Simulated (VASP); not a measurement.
Level of theory: PBE GGA, VASP's PBE PAW potentials (set 64) (plane waves; VASP).

VASP input:

INCAR:
```
SYSTEM = Rh, (111) planes slid
PREC = Normal
ENCUT = 400
EDIFF = 1E-6
NELM = 100
ALGO = Normal
LREAL = Auto
LASPH = .TRUE.
ISMEAR = 1
SIGMA = 0.1
GGA = PE
LMAXMIX = 4
LWAVE = .FALSE.
LCHARG = .FALSE.
NELMIN = 4
SYMPREC = 1E-4
LVHAR = .TRUE.
LORBIT = 11
```

POSCAR:
```
Rh, (111) planes slid
1
    2.6870060000     0.0000000000     0.0000000000
   -1.3435030000     2.3270150000     0.0000000000
   -1.1755650000    -0.6787130000    19.7453790000
Rh
9
Direct
  0.0000580000   0.0000290000   0.0001000000
  0.7315400000   0.3657700000   0.1112110000
  0.4630210000   0.7315110000   0.2223220000
  0.1945030000   0.0972510000   0.3334330000
  0.9259840000   0.4629920000   0.4445440000
  0.6574660000   0.8287330000   0.5556560000
  0.3889470000   0.1944740000   0.6667670000
  0.1204290000   0.5602140000   0.7778780000
  0.8519100000   0.9259550000   0.8889890000
```

### KPOINTS
```
Automatic mesh
0
Gamma
14 14 2
0 0 0
```

POTCAR, in this order: Rh_pv (PBE.64 set). Program: vasp_std. Read from the step before: WAVECAR.

Question: What will the output report for the number of irreducible k-points (NKPTS), largest plane-wave count, number of space-group operations, FFT grid (NGX, NGY, NGZ)?

Answer: 
The number of irreducible k-points (NKPTS) is 114 and the largest plane-wave count is 2304. The number of space-group operations is 4 and the FFT grid (NGX, NGY, NGZ) is 14 × 14 × 98.

The cell is a supercell, built from Rh (fcc).
